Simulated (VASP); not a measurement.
# BH₂ClO, molecular dynamics at constant energy: which settings are enough?

BH₂ClO, molecule in box, 5 atoms in the cell. PBE, molecular dynamics; PAW potentials O, B, Cl, H (PBE set). VASP 6.6.1.

Wanted: spread of the conserved energy within 1 meV/atom.

Ensemble: NVE; Temperature set (K): 300; Hydrogen mass (amu): natural.

POSCAR:
```
BH2ClO
1.0
   12.0000000000      0.0000000000      0.0000000000
    0.0000000000     12.0000000000      0.0000000000
    0.0000000000      0.0000000000     11.0000000000
O B Cl H
1 1 1 2
Direct
    0.4397416700      0.4218291700      0.4928772700
    0.5432666700      0.4619458300      0.5056772700
    0.5774000000      0.5980458300      0.4572045500
    0.3885416700      0.4734791700      0.4558954500
    0.6136250000      0.4054541700      0.5502863600
```

## Time step (fs)

| Time step (fs) | Spread of the conserved energy (meV/atom) | Time (s) |
|---|---|---|
| 3 | no result | 63 |
| 2 | 4.0 | 64 |
| 1.5 | 1.2 | 67 |
| 1 | 0.6 | 82 |
| 0.75 | 0.3 | 88 |
| 0.5 | 0.2 | 134 |
| 0.25 (reference) | 0.0 | 176 |

## Question

The rows run from the loosest to the tightest. For each series: choose the loosest value from which every tighter one stays within the tolerance.

## Answer

- Time step (fs): 1

## All choices together

| Input | Spread of the conserved energy (meV/atom) | Time (s) |
|---|---|---|
| chosen settings | 0.6 | 82 |
| reference settings throughout | 0.0 | 176 |

The tolerance is met.

## The input

INCAR:
```
GGA      = PE             # functional
PREC     = Normal         # precision mode
ENCUT    = 400            # plane-wave cutoff, eV
EDIFF    = 1E-6           # SCF threshold, eV
NELMIN   = 4            
NELM     = 60             # most SCF steps
ALGO     = Normal         # electronic algorithm
LREAL    = Auto         
LASPH    = True           # aspherical terms in the spheres
ISMEAR   = 0              # smearing method
SIGMA    = 0.05           # smearing width, eV
ISYM     = 0            
LWAVE    = False          # write WAVECAR
LCHARG   = False          # write CHGCAR
IBRION   = 0              # ionic algorithm
NSW      = 40             # ionic steps
POTIM    = 1.0            # step
TEBEG    = 300          
MDALGO   = 1            
ANDERSEN_PROB= 0.0          
ISIF     = 0              # what is computed and relaxed
RANDOM_SEED= 985736 0 0   
NCORE    = 4             
```

KPOINTS:
```
k-points
0
Gamma
  1 1 1
```

Commands:
```
cat potpaw_PBE.64/O/POTCAR potpaw_PBE.64/B/POTCAR potpaw_PBE.64/Cl/POTCAR potpaw_PBE.64/H/POTCAR > POTCAR
mpirun -np 4 vasp_gam > vasp.out
```

Limits: 40 fs of 5 atoms are too short for converged averages.

The chosen input took VASP 6.6.1 82 s on 4 cores (AMD EPYC 9R45 (Zen 5)), a shared host.

## An input that fails: time step far too long

It runs to its end, but gives no usable result.

Changed tags against the starting input:
```
- NSW = 80
- POTIM = 0.5
+ NSW = 20
+ POTIM = 5
```
